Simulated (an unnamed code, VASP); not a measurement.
# CsCuCl3 (perovskite prototype) in two plane-wave programs

One calculation is typed for both programs; each brings its own data sets. How far apart do they land? The cell is invented: As first built, before any earlier steps moved the atoms or strained the cell (in the runner's words): perovskite prototype, lattice guessed from radii. It may not be a known or stable phase. The cell is taken from a series of runs on this material, whose earlier steps may have relaxed, scaled, displaced or heated it; both programs get it as it stands.

Main program and level: unnamed code; plane waves, with VASP 6.6.1 beside it; PBEsol, DFT+U.

## (1) The structure

It takes space group Pm-3m (No. 221, cubic). Conventional cell: a = 4.960 Å, b = 4.960 Å, c = 4.960 Å, α = 90.00°, β = 90.00°, γ = 90.00°. Nearest to Cs lie 12 Cl at 3.51 Å. Nearest to Cu lie 6 Cl at 2.48 Å. Cl has 2 Cu at 2.48 Å and 4 Cs at 3.51 Å nearest. As first built, before any earlier steps moved the atoms or strained the cell (in the runner's words): perovskite prototype, lattice guessed from radii. Farther neighbours and most contacts between anions are not listed.

As a file:

```
Cs Cu Cl
1.0
     4.96000    0.00000    0.00000
     0.00000    4.96000    0.00000
     0.00000    0.00000    4.96000
Cs Cu Cl
1 1 3
Direct
  0.50000 0.50000 0.50000
  0.00000 0.00000 0.00000
  0.50000 0.00000 0.00000
  0.00000 0.50000 0.00000
  0.00000 0.00000 0.50000
```

## (2) VASP: relaxation of cell and atoms, PBEsol, DFT+U

The relaxed volume is the usual yardstick between codes: in a stiff, nearly cubic crystal its relative difference is about their pressure difference at one cell divided by the bulk modulus.

Lines of VASP's logs that name or quote its potential files are left out.

Input file INCAR:

```
PREC     = Accurate       # precision mode
ENCUT    = 600            # plane-wave cutoff, eV
EDIFF    = 1E-7           # SCF threshold, eV
ISMEAR   = -1             # smearing method
SIGMA    = 0.05           # smearing width, eV
LREAL    = F              # projectors in reciprocal space
LASPH    = T              # aspherical terms in the spheres
NELM     = 150            # most SCF steps
ALGO     = Normal         # electronic algorithm
ISIF     = 3              # what is computed and relaxed
LWAVE    = F              # write WAVECAR
LCHARG   = F              # write CHGCAR
ISPIN    = 2              # spin polarisation
MAGMOM   = 0 1 0 0 0      # initial moments
LORBIT   = 11             # projections on sites
LMAXMIX  = 4              # l up to which the mixer works
LDAU     = T              # DFT+U
LDAUTYPE = 2            
LDAUL    = -1 2 -1        # shell
LDAUU    = 0 5.4 0        # U, eV
LDAUJ    = 0 0 0        
LDAUPRINT= 1            
GGA      = PS             # functional
IBRION   = 2              # ionic algorithm
NSW      = 60             # ionic steps
EDIFFG   = -0.01          # ionic threshold
```

Input file POSCAR:

```
CsCuCl3
1.0
    4.9600000000      0.0000000000      0.0000000000
    0.0000000000      4.9600000000      0.0000000000
    0.0000000000      0.0000000000      4.9600000000
Cs Cu Cl
1 1 3
Direct
    0.5000000000      0.5000000000      0.5000000000
    0.0000000000      0.0000000000      0.0000000000
    0.5000000000      0.0000000000      0.0000000000
    0.0000000000      0.5000000000      0.0000000000
    0.0000000000      0.0000000000      0.5000000000
```

Input file KPOINTS:

```
Automatic mesh
0
Gamma
  5 5 5
```

PAW data sets: Cs_sv, Cu and Cl (PBE family, release 64).

Started as:

```sh
mpirun -np 1 vasp_std > vasp.out
```

Numbers of over 12 decimals in the logs are rounded to 6 here.

Log:

```text
[banner, memory and clock lines left out]
POSCAR found type information on POSCAR CsCuCl
 POSCAR found :  3 types and       5 ions
|                                                                             |
|                                                                             |
|     You enforced a specific xc type in the INCAR file but a different       |
|     [... a line on the potential file left out ...]
|     I HOPE YOU KNOW WHAT YOU ARE DOING!                                     |
|                                                                             |

 LDA part: xc-table for (Slater+PW92), standard interpolation
 POSCAR, INCAR and KPOINTS ok, starting setup
 FFT: planning ... GRIDC
 FFT: planning ... GRID_SOFT
 FFT: planning ... GRID
 WAVECAR not read
 entering main loop
N       E                     dE             d eps       ncg     rms          rms(c)
DAV:   1     0.405447070491E+03    0.40545E+03   -0.19835E+04  1000   0.182E+03
DAV:   2     0.387439519527E+02   -0.36670E+03   -0.35443E+03  1140   0.380E+02
DAV:   3    -0.135340254002E+02   -0.52278E+02   -0.50556E+02  1207   0.154E+02
DAV:   4    -0.162493223123E+02   -0.27153E+01   -0.27018E+01  1397   0.356E+01
DAV:   5    -0.163274852535E+02   -0.78163E-01   -0.78125E-01  1480   0.581E+00    0.942E+00
DAV:   6    -0.151227950420E+02    0.12047E+01   -0.17572E+01  1158   0.107E+02    0.900E+00
DAV:   7    -0.149597038157E+02    0.16309E+00   -0.45325E+00  1267   0.510E+01    0.342E+00
DAV:   8    -0.149913606128E+02   -0.31657E-01   -0.67606E-01  1483   0.156E+01    0.168E+00
DAV:   9    -0.150049184794E+02   -0.13558E-01   -0.20969E-01  1599   0.112E+01    0.742E-01
DAV:  10    -0.150125789826E+02   -0.76605E-02   -0.17653E-02  1393   0.232E+00    0.328E-01
DAV:  11    -0.150128423744E+02   -0.26339E-03   -0.21329E-03  1486   0.773E-01    0.216E-01
DAV:  12    -0.150129829318E+02   -0.14056E-03   -0.49355E-04  1440   0.241E-01    0.824E-02
DAV:  13    -0.150130257654E+02   -0.42834E-04   -0.97293E-05  1415   0.213E-01    0.235E-02
DAV:  14    -0.150130331923E+02   -0.74269E-05   -0.18468E-05  1584   0.685E-02    0.146E-02
DAV:  15    -0.150130347649E+02   -0.15726E-05   -0.28199E-06  1535   0.410E-02    0.120E-02
DAV:  16    -0.150130381795E+02   -0.34146E-05   -0.40889E-06  1518   0.489E-02    0.828E-03
DAV:  17    -0.150130421951E+02   -0.40155E-05   -0.80286E-06  1560   0.774E-02    0.671E-03
DAV:  18    -0.150130438581E+02   -0.16630E-05   -0.30030E-06  1489   0.285E-02    0.538E-03
DAV:  19    -0.150130445203E+02   -0.66218E-06   -0.43111E-07   986   0.125E-02    0.525E-03
DAV:  20    -0.150130461760E+02   -0.16557E-05   -0.22132E-06  1587   0.383E-02    0.467E-03
DAV:  21    -0.150130462614E+02   -0.85442E-07   -0.26156E-07   792   0.326E-03
   1 F= -.15013046E+02 E0= -.15003100E+02  d E =-.150130E+02  mag=    -0.0347
       N       E                     dE             d eps       ncg     rms          rms(c)
DAV:   1    -0.161274495055E+02   -0.11144E+01   -0.20960E+01  1271   0.775E+01    0.768E+00
DAV:   2    -0.154760454884E+02    0.65140E+00   -0.80726E+00  1168   0.889E+01    0.350E+00
DAV:   3    -0.151176117199E+02    0.35843E+00   -0.20130E+00  1146   0.458E+01    0.184E+00
DAV:   4    -0.150762637524E+02    0.41348E-01   -0.44538E-01  1427   0.920E+00    0.952E-01
DAV:   5    -0.150728822241E+02    0.33815E-02   -0.21535E-02  1493   0.247E+00    0.386E-01
DAV:   6    -0.150715529495E+02    0.13293E-02   -0.43501E-03  1167   0.434E-01    0.811E-02
DAV:   7    -0.150715704856E+02   -0.17536E-04   -0.19183E-04  1468   0.251E-01    0.508E-02
DAV:   8    -0.150715847138E+02   -0.14228E-04   -0.49443E-05  1406   0.912E-02    0.193E-02
DAV:   9    -0.150715873563E+02   -0.26425E-05   -0.94995E-06  1369   0.561E-02    0.767E-03
DAV:  10    -0.150715872911E+02    0.65168E-07   -0.14346E-06  1333   0.104E-02    0.365E-03
DAV:  11    -0.150715872799E+02    0.11231E-07   -0.39436E-07  1106   0.488E-03
   2 F= -.15071587E+02 E0= -.15061862E+02  d E =-.585410E-01  mag=    -0.0123
       N       E                     dE             d eps       ncg     rms          rms(c)
DAV:   1    -0.151354168319E+02   -0.63830E-01   -0.12455E+00  1255   0.194E+01    0.182E+00
DAV:   2    -0.150978378610E+02    0.37579E-01   -0.44612E-01  1186   0.217E+01    0.839E-01
DAV:   3    -0.150772409119E+02    0.20597E-01   -0.11452E-01  1144   0.122E+01    0.444E-01
DAV:   4    -0.150746136349E+02    0.26273E-02   -0.25868E-02  1355   0.219E+00    0.240E-01
DAV:   5    -0.150743582853E+02    0.25535E-03   -0.16315E-03  1481   0.557E-01    0.963E-02
DAV:   6    -0.150742695737E+02    0.88712E-04   -0.31263E-04  1218   0.111E-01    0.212E-02
DAV:   7    -0.150742716226E+02   -0.20488E-05   -0.31846E-05  1531   0.153E-01    0.928E-03
DAV:   8    -0.150742723094E+02   -0.68685E-06   -0.58552E-06  1447   0.316E-02    0.475E-03
DAV:   9    -0.150742721013E+02    0.20814E-06   -0.92087E-07  1468   0.197E-02    0.213E-03
DAV:  10    -0.150742719539E+02    0.14739E-06   -0.11535E-07   722   0.487E-03    0.133E-03
DAV:  11    -0.150742719723E+02   -0.18407E-07   -0.55568E-08   552   0.292E-03
   3 F= -.15074272E+02 E0= -.15064616E+02  d E =-.612257E-01  mag=    -0.0126
[... lines that VASP prints between these steps are left out, but for these:]
 reached required accuracy - stopping structural energy minimisation
```

From OUTCAR (step 2):

```text
 ion  position               nearest neighbor table
   1  0.500  0.500  0.500-
   2  0.000  0.000  0.000-   3 2.48   4 2.48   5 2.48   5 2.48   4 2.48   3 2.48
   3  0.500  0.000  0.000-   2 2.48   2 2.48
   4  0.000  0.500  0.000-   2 2.48   2 2.48
   5  0.000  0.000  0.500-   2 2.48   2 2.48

The overall configuration has the point symmetry O_h .

----------------------------------------------------------------------------------------

  volume of cell :     122.0239

  direct lattice vectors                    reciprocal lattice vectors
     4.960000000  0.000000000  0.000000000     0.201612903  0.000000000  0.000000000
     0.000000000  4.960000000  0.000000000     0.000000000  0.201612903  0.000000000
     0.000000000  0.000000000  4.960000000     0.000000000  0.000000000  0.201612903

 Following reciprocal coordinates:
            Coordinates               Weight
  0.000000  0.000000  0.000000      1.000000
  0.200000  0.000000  0.000000      6.000000
  0.400000  0.000000  0.000000      6.000000
  0.200000  0.200000  0.000000     12.000000
  0.400000  0.200000  0.000000     24.000000
  0.400000  0.400000  0.000000     12.000000
  0.200000  0.200000  0.200000      8.000000
  0.400000  0.200000  0.200000     24.000000
  0.400000  0.400000  0.200000     24.000000
  0.400000  0.400000  0.400000      8.000000
[...]
19       0.4847      1.00000
     20       0.7326      1.00000
     21       0.7326      1.00000
     22       7.1496      0.00000
     23       8.9697      0.00000
     24       8.9726      0.00000
     25       9.4179      0.00000

 k-point     4 :       0.2000    0.2000    0.0000
  band No.  band energies     occupation
      1     -17.1487      1.00000
      2     -12.5609      1.00000
      3     -11.8478      1.00000
      4     -11.7756      1.00000
      5      -4.2636      1.00000
      6      -4.1788      1.00000
      7      -4.0919      1.00000
      8      -2.3573      1.00000
      9      -2.0024      1.00000
     10      -1.6288      1.00000
     11      -1.5056      1.00000
     12      -1.4289      1.00000
     13      -1.3036      1.00000
     14      -0.6072      1.00000
     15      -0.0581      1.00000
     16       0.1476      1.00000
     17       0.2635      1.00000
     18       0.3465      1.00000
     19       0.4785      1.00000
     20       0.8553      1.00000
     21       1.3425      0.98444
     22       6.0873      0.00000
     23       8.2192      0.00000
     24       8.4088      0.00000
     25       9.0516      0.00000

 k-point     5 :       0.4000    0.2000    0.0000
  band No.  band energies     occupation
      1     -17.1304      1.00000
      2     -12.4399      1.00000
      3     -11.9745      1.00000
      4     -11.7851      1.00000
      5      -4.1880      1.00000
      6      -4.0692      1.00000
      7      -4.0558      1.00000
      8      -2.8297      1.00000
      9      -2.1070      1.00000
     10      -1.7291      1.00000
     11      -1.6738      1.00000
     12      -1.5306      1.00000
     13      -1.2963      1.00000
     14      -0.5264      1.00000
     15      -0.2155      1.00000
     16       0.1370      1.00000
     17       0.2247      1.00000
     18       0.4030      1.00000
     19       0.6199      1.00000
     20       0.7466      1.00000
     21       1.4299      0.91691
     22       7.4710      0.00000
     23       9.1209      0.00000
     24       9.4989      0.00000
     25       9.9996      0.00000

 k-point     6 :       0.4000    0.4000    0.0000
  band No.  band energies     occupation
      1     -17.1159      1.00000
      2     -12.2578      1.00000
      3     -12.0083      1.00000
      4     -11.9190      1.00000
      5      -4.2388      1.00000
      6      -4.1800      1.00000
      7      -3.9740      1.00000
      8      -3.1688      1.00000
      9      -2.3672      1.00000
     10      -2.0569      1.00000
     11      -1.6490      1.00000
     12      -1.6093      1.00000
     13      -1.2683      1.00000
     14      -0.3622      1.00000
     15      -0.2031      1.00000
     16       0.2900      1.00000
     17       0.3190      1.00000
     18       0.3630      1.00000
     19       0.4124      1.00000
     20       1.0904      0.99990
     21       2.1313      0.00001
     22       8.4419      0.00000
     23       9.6472      0.00000
     24      10.1436      0.00000
     25      10.2280      0.00000

------------------------ aborting loop because EDIFF is reached ----------------------------------------

  FORCE on cell =-STRESS in cart. coord.  units (eV):
  Direction    XX          YY          ZZ          XY          YZ          ZX
  --------------------------------------------------------------------------------------
  augment    19.09246    19.09246    19.09246     0.00000     0.00000     0.00000
  -------------------------------------------------------------------------------------
  Total       -0.0182417     -0.0182417     -0.0182417      0.0000000     -0.0000000      0.0000000
  in kB       -0.2555822     -0.2555822     -0.2555822      0.0000000     -0.0000000      0.0000000
  external PRESSURE =      -0.2555822 kB  Pullay stress =       0.0000000 kB

 VOLUME and BASIS-vectors are now :
 -----------------------------------------------------------------------------
  energy-cutoff  :      600.00
  volume of cell :      114.35
      direct lattice vectors                 reciprocal lattice vectors
     4.853794292  0.000000000  0.000000000     0.206024388 -0.000000000  0.000000000
     0.000000000  4.853794292  0.000000000    -0.000000000  0.206024388 -0.000000000
    -0.000000000  0.000000000  4.853794292    -0.000000000 -0.000000000  0.206024388

 POSITION                                       TOTAL-FORCE (eV/Angst)
 -----------------------------------------------------------------------------------
      2.42690      2.42690      2.42690         0.000000      0.000000      0.000000
      0.00000      0.00000      0.00000        -0.000000      0.000000      0.000000
      2.42690      0.00000      0.00000        -0.000000      0.000000      0.000000
      0.00000      2.42690      0.00000         0.000000      0.000000      0.000000
     -0.00000      0.00000      2.42690        -0.000000      0.000000      0.000000
 -----------------------------------------------------------------------------------
    total drift:                                0.000000      0.000000     -0.000000

  FREE ENERGIE OF THE ION-ELECTRON SYSTEM (eV)
  ---------------------------------------------------
  free  energy   TOTEN  =       -15.0742719723 eV

  energy  without entropy=      -15.0549602540  energy(sigma->0) =      -15.06461611

 reached required accuracy - stopping structural energy minimisation

 total charge
# of ion       s       p       d       tot
------------------------------------------
    1        1.845   4.700   0.044   6.589
    2        0.286   0.268   9.310   9.865
    3        1.592   3.473   0.000   5.065
    4        1.592   3.473   0.000   5.065
    5        1.592   3.473   0.000   5.065
--------------------------------------------------
tot          6.909  15.386   9.354  31.649

 magnetization (x)
# of ion       s       p       d       tot
------------------------------------------
    1       -0.000  -0.000   0.000  -0.000
    2       -0.000  -0.000  -0.006  -0.006
    3       -0.000  -0.002   0.000  -0.002
    4       -0.000  -0.002   0.000  -0.002
    5       -0.000  -0.002   0.000  -0.002
--------------------------------------------------
tot         -0.000  -0.005  -0.006  -0.011

[... 4 further parts left out ...]
```

CONTCAR:

```
CsCuCl3
   1.00000000000000
     4.8537942919609804    0.0000000000000000    0.0000000000000000
     0.0000000000000000    4.8537942919609804    0.0000000000000000
    -0.0000000000000000    0.0000000000000000    4.8537942919609804
  Cs              Cu              Cl
     1     1     3
Direct
     0.5000000000000000    0.5000000000000000    0.5000000000000000
     0.0000000000000000    0.0000000000000000    0.0000000000000000
     0.5000000000000000    0.0000000000000000    0.0000000000000000
     0.0000000000000000    0.5000000000000000    0.0000000000000000
     0.0000000000000000    0.0000000000000000    0.5000000000000000
```

The moments of VASP's start collapse, so its state is non-magnetic.

(Continued in part 2 of 2.)

[Lines on the potential files, build, host, timing and source positions are cut from VASP's logs without a mark.]

[Logs are printed without paths, hosts, clocks, repeated set-up lines and the standing remarks that a program may print on its own settings, such as how far it seeks lower states.]

[Hosts, paths, dates, database ids (printed as entryN), source tags and the programs' standing remarks are cut or masked in the printed files.]

[VASP runs that did not converge can be left out without a line of their own.]
